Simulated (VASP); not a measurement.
VASP runs on HfBRh3 (space group Pm-3m) share one base input (PBEsol GGA, plane waves, VASP's PBE PAW potentials (set 64)) and change the settings named in each case.

File POSCAR:
```
HfBRh3
4.095260
  1.0000000000   0.0000000000   0.0000000000
  0.0000000000   1.0000000000   0.0000000000
  0.0000000000   0.0000000000   1.0000000000
Hf B Rh
1 1 3
Cartesian
  0.0000000000   0.0000000000   0.0000000000
  0.5000000000   0.5000000000   0.5000000000
  0.0000000000   0.5000000000   0.5000000000
  0.5000000000   0.0000000000   0.5000000000
  0.5000000000   0.5000000000   0.0000000000
```

File KPOINTS:
```
Regular mesh
0
G
 6 6 6
```

**INCAR**
```
! general
SYSTEM =HfBRh3
PREC   =Accurate
ENCUT  =400   ! plane-wave cut-off (eV)
LREAL  =.FALSE.
LASPH  =.TRUE.

! electronic loop
EDIFF  =1E-6
NELM   =100
ALGO   =Normal   ! blocked Davidson
LMAXMIX=6

! smearing
ISMEAR =0
SIGMA  =0.05

! functional
GGA    =PS

! ions
ISIF   =2   ! forces and stress, cell fixed

! output
LWAVE  =.FALSE.
LCHARG =.FALSE.
```

POTCAR, in this order: Hf_pv B Rh_pv (PBE.64 set). Program: vasp_std.

```json
[
 {"change": "base run", "E(σ→0) (eV/atom)": "-9.1792", "pressure (GPa)": "-4.22", "−TS (eV)": "-0.0007"},
 {"change": "GGA removed, POTCAR Hf_pv B Rh_pv (LDA.64 set)", "E(σ→0) (eV/atom)": "-9.6156", "pressure (GPa)": "-8.90", "−TS (eV)": "-0.0007"},
 {"change": "GGA_COMPAT = .FALSE., LNONCOLLINEAR = .TRUE., LSORBIT = .TRUE., MAGMOM = 0.0 0.0 0.0 0.0 0.0 0.0 0.0 0.0 0.0 0.0 0.0 0.0 0.0 0.0 0.0, program vasp_ncl", "E(σ→0) (eV/atom)": "-9.4040", "pressure (GPa)": "[?]", "−TS (eV)": "-0.0010"},
 {"change": "KPOINTS 2×2×2 Γ-centred mesh", "E(σ→0) (eV/atom)": "-8.9333", "pressure (GPa)": "-0.23", "−TS (eV)": "-0.0245"}
]
```

Question: Fill in the missing entry.

Answer: 
- GGA_COMPAT = .FALSE., LNONCOLLINEAR = .TRUE., LSORBIT = .TRUE., MAGMOM = 0.0 0.0 0.0 0.0 0.0 0.0 0.0 0.0 0.0 0.0 0.0 0.0 0.0 0.0 0.0, program vasp_ncl, pressure (GPa): -4.16

Energies of different potentials or functionals have different zeros.  Unless said otherwise, spin-orbit coupling is left out, though it shifts the bands of the heavy elements here. At 400 eV the pressure can carry a Pulay error. No mesh denser than 6×6×6 is shown, and −TS of this metal depends strongly on the mesh, so its small differences between rows mean little.

Left out are runs that ran out of time, are held back, or changed the cell or the kind of run, fixed moments of cells without a moment, rows past the twelfth, gaps on odd meshes, pressures of charged cells and columns that move by less than the noise.

The structure comes from a computed database's HfBRh3 entry (Pm-3m); how it stands against other phases isn't given here. The cell was not relaxed at this level.
